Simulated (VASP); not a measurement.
# SmS (P6_3mc) in VASP: single point with LDA

Aim: the single point of SmS with LDA.

Everything below comes from runs of VASP 6.6.1. Logs are shortened: lines on timing, memory, paths and dates and some standing lists are left out, and cuts for length are marked.

## (1) The cell of the first run

It takes space group P6_3mc (No. 186, hexagonal). The conventional cell has a = 4.662 Å, b = 4.662 Å, c = 7.635 Å, α = 90.00°, β = 90.00°, γ = 120.00°. Sm (site symmetry 3m) has 4 S at 2.86 Å within 3.8 Å. S (site symmetry 3m) has 4 Sm at 2.86 Å within 3.8 Å.

## (2) Single point, LDA, collinear spin, antiferromagnetic start

INCAR reads:

```
ALGO     = Normal         # electronic algorithm
EDIFF    = 1E-6           # SCF threshold, eV
ENCUT    = 600            # plane-wave cutoff, eV
GGA      = CA             # functional
GGA_COMPAT= False        
ISIF     = 2              # what is computed and relaxed
ISMEAR   = 0              # smearing method
ISPIN    = 2              # spin polarisation
LASPH    = True           # aspherical terms in the spheres
LCHARG   = False          # write CHGCAR
LMAXMIX  = 6              # l up to which the mixer works
LORBIT   = 11             # projections on sites
LREAL    = False          # projectors in reciprocal space
LWAVE    = False          # write WAVECAR
MAGMOM   = 5.71 -5.71 0.02 -0.02 # initial moments
NBANDS   = 34             # bands
NELM     = 200            # most SCF steps
PREC     = Accurate       # precision mode
SIGMA    = 0.05           # smearing width, eV
```

KPOINTS reads:

```
k-points
0
Gamma
  5 5 3
```

POSCAR reads:

```
SmS
1.0
    4.6618937900      0.0000000000      0.0000000000
   -2.3309469000      4.0373184500      0.0000000000
    0.0000000000      0.0000000000      7.6351056700
Sm S
2 2
Direct
    0.6666666667      0.3333333333      0.0000000000
    0.3333333333      0.6666666667      0.5000000000
    0.6666666667      0.3333333333      0.6252000000
    0.3333333333      0.6666666667      0.1252000000
```

Potentials or basis: VASP PAW PBE potentials, release 64 (Sm, S).

Launch:

```bash
> cat potpaw_PBE.64/Sm/POTCAR potpaw_PBE.64/S/POTCAR > POTCAR
> mpirun -np 1 vasp_std > vasp.out
```

OUTCAR:

```text
EDIFF = 1E-6
   ENCUT = 600
   GGA = CA
   ISIF = 2
   ISMEAR = 0
   ISPIN = 2
   LASPH = True
   LORBIT = 11
   LREAL = False
   NELM = 200
   PREC = Accurate

 ion  position               nearest neighbor table
   1  0.667  0.333  0.000-   4 2.86   4 2.86   4 2.86   3 2.86
   2  0.333  0.667  0.500-   3 2.86   3 2.86   3 2.86   4 2.86
   3  0.667  0.333  0.625-   2 2.86   2 2.86   2 2.86   1 2.86
   4  0.333  0.667  0.125-   1 2.86   1 2.86   1 2.86   2 2.86

  LATTYP: Found a hexagonal cell.
 ALAT       =     4.6618937900
 C/A-ratio  =     1.6377691157

  Lattice vectors:

 A1 = (   4.6618937900,   0.0000000000,   0.0000000000)
 A2 = (  -2.3309469000,   4.0373184500,   0.0000000000)
 A3 = (   0.0000000000,   0.0000000000,   7.6351056700)

Analysis of symmetry for initial positions (statically):
=====================================================================
 Subroutine PRICEL returns:
 Original cell was already a primitive cell.

 Routine SETGRP: Setting up the symmetry group for a
 hexagonal supercell.

 Subroutine GETGRP returns: Found 12 space group operations
 (whereof  6 operations were pure point group operations)
 out of a pool of 24 trial point group operations.

The static configuration has the point symmetry C_3v.
 The point group associated with its full space group is C_6v.

Analysis of symmetry for dynamics (positions and initial velocities):
=====================================================================
 Subroutine PRICEL returns:
 Original cell was already a primitive cell.

 Routine SETGRP: Setting up the symmetry group for a
 hexagonal supercell.

 Subroutine GETGRP returns: Found 12 space group operations
 (whereof  6 operations were pure point group operations)
 out of a pool of 24 trial point group operations.

The dynamic configuration has the point symmetry C_3v.
 The point group associated with its full space group is C_6v.

Analysis of structural, dynamic, and magnetic symmetry:
=====================================================================
 Subroutine PRICEL returns:
 Original cell was already a primitive cell.

 Routine SETGRP: Setting up the symmetry group for a
 hexagonal supercell.

 Subroutine GETGRP returns: Found 12 space group operations
 (whereof  6 operations were pure point group operations)
 out of a pool of 24 trial point group operations.

The overall configuration has the point symmetry C_3v.
 The point group associated with its full space group is C_6v.

 Subroutine INISYM returns: Found 12 space group operations
 (whereof  6 operations are pure point group operations),
 and found     1 'primitive' translations

----------------------------------------------------------------------------------------

                                     Primitive cell

  volume of cell :     143.7045

  direct lattice vectors                    reciprocal lattice vectors
     4.661893790  0.000000000  0.000000000     0.214505101  0.123844578  0.000000000
    -2.330946900  4.037318450  0.000000000     0.000000000  0.247689156  0.000000000
     0.000000000  0.000000000  7.635105670     0.000000000  0.000000000  0.130973957

  length of vectors
     4.661893790  4.661893791  7.635105670     0.247689156  0.247689156  0.130973957

  position of ions in fractional coordinates (direct lattice)
     0.666666667  0.333333333  0.000000000
     0.333333333  0.666666667  0.500000000
     0.666666667  0.333333333  0.625200000
     0.333333333  0.666666667  0.125200000

  ion indices of the primitive-cell ions
   primitive index   ion index
                 1           1
                 2           2
                 3           3
                 4           4

----------------------------------------------------------------------------------------

 KPOINTS: k-points

Automatic generation of k-mesh.
 Grid dimensions read from file:
 generate k-points for:    5    5    3

 Generating k-lattice:

  Cartesian coordinates                     Fractional coordinates (reciprocal lattice)
     0.042901020  0.024768916  0.000000000     0.200000000  0.000000000  0.000000000
     0.000000000  0.049537831  0.000000000     0.000000000  0.200000000  0.000000000
     0.000000000  0.000000000  0.043657986     0.000000000  0.000000000  0.333333333

  Length of vectors
     0.049537831  0.049537831  0.043657986

  Shift w.r.t. Gamma in fractional coordinates (k-lattice)
     0.000000000  0.000000000  0.000000000

 Subroutine IBZKPT returns following result:
 ===========================================

 Found     10 irreducible k-points:

 Following reciprocal coordinates:
            Coordinates               Weight
  0.000000  0.000000  0.000000      1.000000
  0.200000 -0.000000  0.000000      6.000000
  0.400000 -0.000000  0.000000      6.000000
  0.200000  0.200000  0.000000      6.000000
  0.400000  0.200000  0.000000      6.000000
  0.000000  0.000000  0.333333      2.000000
  0.200000 -0.000000  0.333333     12.000000
  0.400000 -0.000000  0.333333     12.000000
  0.200000  0.200000  0.333333     12.000000
  0.400000  0.200000  0.333333     12.000000
   k-points           NKPTS =     10   k-points in BZ     NKDIM =     10   number of bands    NBANDS=     34
   number of dos      NEDOS =    301   number of ions     NIONS =      4
   total plane-waves  NPLWV = 102400
   dimension x,y,z NGX =    40 NGY =   40 NGZ =   64
   dimension x,y,z NGXF=    80 NGYF=   80 NGZF=  128
   ions per type =               2   2
   NGX,Y,Z   is equivalent  to a cutoff of  14.26, 14.26, 13.94 a.u.
   NGXF,Y,Z  is equivalent  to a cutoff of  28.53, 28.53, 27.87 a.u.
 SYSTEM =  unknown system
   PREC   = accura    normal or accurate (medium, high low for compatibility)
   ISTART =      0    job   : 0-new  1-cont  2-samecut
   ICHARG =      2    charge: 1-file 2-atom 10-const
   ISPIN  =      2    spin polarized calculation?
   LNONCOLLINEAR =      F non collinear calculations
   LSORBIT =      F    spin-orbit coupling
   LASPH  =      T    aspherical Exc in radial PAW
   ENCUT  =  600.0 eV  44.10 Ry    6.64 a.u.   9.31  9.31 15.25*2*pi/ulx,y,z
   NELM   =    200;   NELMIN=  2; NELMDL= -5     # of ELM steps
   EDIFF  = 0.1E-05   stopping-criterion for ELM
   LREAL  =      F    real-space projection
   EDIFFG = 0.1E-04   stopping-criterion for IOM
   NSW    =      0    number of steps for IOM
   IBRION =     -1    ionic relax: 0-MD 1-quasi-New 2-CG
   NFREE  =      0    steps in history (QN), initial steepest desc. (CG)
   ISIF   =      2    stress and relaxation
   ISYM   =      2    0-nonsym 1-usesym 2-fastsym
   POTIM  = 0.5000    time-step for ionic-motion
   TEBEG  =    0.0;   TEEND  =   0.0 temperature during run
   PSTRESS=    0.0 pullay stress
   NELECT =      44.0000    total number of electrons
   NUPDOWN=      -1.0000    fix difference up-down
   EMIN   =  10.00;   EMAX   =-10.00  energy-range for DOS
   EFERMI =   0.00;   METHOD = LEGACY
   ISMEAR =     0;   SIGMA  =   0.05  broadening in eV -4-tet -1-fermi 0-gaus
   EFERMI_NEDOS =   21; number of points for ismear=-14 and -15
   IALGO  =     38    algorithm
   IMIX   =      4    mixing-type and parameters
     AMIX     =   0.40;   BMIX     =  1.00
     AMIX_MAG =   1.60;   BMIX_MAG =  1.00
  volume/ion in A,a.u.               =      35.93       242.44
  Fermi-wavevector in a.u.,A,eV,Ry     =   1.103407  2.085136 16.565177  1.217506
  Thomas-Fermi vector in A             =   2.239864
   LORBIT       =     11    0 simple, 1 ext, 2 COOP (PROOUT), +10 PAW based schemes
   GGA     = CA    functional components
   LHFCALC =     F    Hartree Fock is set to
   AEXX    =    0.0000 exact exchange contribution
   IVDW    =     0    specifies the selected vdW correction
   LEPSILON=     F    determine dielectric tensor
   LRPA    =     F    only Hartree local field effects (RPA)
 spin polarized calculation
 Gauss-broadening in eV      SIGMA  =   0.05
  energy-cutoff  :      600.00
  volume of cell :      143.70
 maximum number of plane-waves:      4830
 NGX is ok and might be reduce to    40
   NGX = 19   NGY = 19   NGZ = 31

 number of electron      44.0000002 magnetization       0.0000000

 number of electron      44.0000002 magnetization      -0.0000000

 Free energy of the ion-electron system (eV)
  ---------------------------------------------------
  ext. energy  EPLUGINS =         0.00000000
  ---------------------------------------------------
  free energy    TOTEN  =       -35.09553444 eV

  energy without entropy =      -35.02874208  energy(sigma->0) =      -35.06213826

 E-fermi :   2.5557     XC(G=0):  -8.4531

 val. band max:        2.5554085512   @ k =   0.4000  -0.0000   0.3333
 cond. band min:       2.5560405166   @ k =   0.4000  -0.0000   0.3333
 fundamental gap:      0.0006319654
 Fermi energy:         2.5556772095

 spin component 1

 k-point     1 :       0.0000    0.0000    0.0000
  band No.  band energies     occupation
      1     -37.4238      1.00000
      2     -35.0330      1.00000
      3     -17.3313      1.00000
      4     -17.2507      1.00000
      5     -17.2507      1.00000
      6     -15.5778      1.00000
[... 359 lines left out ...]
     33       6.0578      0.00000
     34       6.0862      0.00000
 Fermi energy:         2.5556772095

 spin component 2

 k-point     1 :       0.0000    0.0000    0.0000
  band No.  band energies     occupation
      1     -37.4238      1.00000
      2     -35.0330      1.00000
      3     -17.3313      1.00000
      4     -17.2507      1.00000
      5     -17.2507      1.00000
      6     -15.5778      1.00000
[... 359 lines left out ...]
     33       6.0605      0.00000
     34       6.1322      0.00000

------------------------ aborting loop because EDIFF is reached ----------------------------------------

  FORCE on cell =-STRESS in cart. coord.  units (eV):
  Direction    XX          YY          ZZ          XY          YZ          ZX
  --------------------------------------------------------------------------------------
  -------------------------------------------------------------------------------------
  Total       -3.7773178     -3.7773178     -4.3701657      0.0000000      0.0000000      0.0000000
  in kB      -42.1137264    -42.1137264    -48.7234523      0.0000001      0.0000000      0.0000000
  external PRESSURE =     -44.3169684 kB  Pullay stress =       0.0000000 kB

 VOLUME and BASIS-vectors are now :
 -----------------------------------------------------------------------------
  energy-cutoff  :      600.00
  volume of cell :      143.70
      direct lattice vectors                 reciprocal lattice vectors
     4.661893790  0.000000000  0.000000000     0.214505101  0.123844578  0.000000000
    -2.330946900  4.037318450  0.000000000     0.000000000  0.247689156  0.000000000
     0.000000000  0.000000000  7.635105670     0.000000000  0.000000000  0.130973957

 POSITION                                       TOTAL-FORCE (eV/Angst)
 -----------------------------------------------------------------------------------
      2.33095      1.34577      0.00000         0.000000      0.000000      0.064393
     -0.00000      2.69155      3.81755         0.000000      0.000000      0.064393
      2.33095      1.34577      4.77347        -0.000000      0.000000     -0.064393
     -0.00000      2.69155      0.95592         0.000000     -0.000000     -0.064393
 -----------------------------------------------------------------------------------
    total drift:                                0.000000     -0.000000      0.002269

  FREE ENERGIE OF THE ION-ELECTRON SYSTEM (eV)
  ---------------------------------------------------
  free  energy   TOTEN  =       -35.0955344379 eV

  energy  without entropy=      -35.0287420806  energy(sigma->0) =      -35.06213826

 total charge

# of ion       s       p       d       f       tot
--------------------------------------------------
    1        2.021   5.621   0.292   5.667  13.601
    2        2.021   5.621   0.292   5.667  13.601
    3        1.314   2.396   0.000   0.000   3.710
    4        1.314   2.396   0.000   0.000   3.710
--------------------------------------------------
tot          6.670  16.035   0.584  11.334  34.623

 magnetization (x)

# of ion       s       p       d       f       tot
--------------------------------------------------
    1       -0.008  -0.071   0.043   5.634   5.599
    2        0.008   0.071  -0.043  -5.634  -5.599
    3        0.002   0.022   0.000   0.000   0.024
    4       -0.002  -0.022   0.000   0.000  -0.024
--------------------------------------------------
tot          0.000   0.000  -0.000   0.000   0.000
```

Run time: 5.6 min. Hardware: 1 thread of Intel Xeon (Emerald Rapids), shared host; peak memory 0.34 GiB.

What came out:

| Item | Value |
| --- | --- |
| Free energy | -35.0955 eV |
| Pressure | -4.4 GPa |
| Largest force | 0.064 eV/Å |
| Band gap on the k mesh | zero (filled and empty bands overlap) |
| Net moment | 0.00 μB per cell |
| Site moments | Sm +5.60, -5.60; S +0.02, -0.02 μB |
| Valence electrons inside the program's atomic spheres | Sm 13.60; S 3.71 |

Forces in eV/Å, atoms in the order of the input:
```
Sm   0.000  0.000  0.064
Sm   0.000  0.000  0.064
S    0.000  0.000 -0.064
S    0.000  0.000 -0.064
```

Stress tensor (GPa, compression positive):
```
-4.21  0.00  0.00
 0.00 -4.21  0.00
 0.00  0.00 -4.87
```

Caveat: the magnetic or orbital state may not be the lowest; the cell stands under tension; the antiferromagnetic order is the one typed at the start, and another may lie lower; the PAW data sets were made with another functional, which shifts forces and pressure a little; spin-orbit coupling is left out, which moves the levels of the heavy elements; semilocal functionals describe open f shells poorly, which spoils levels, moments and volumes.
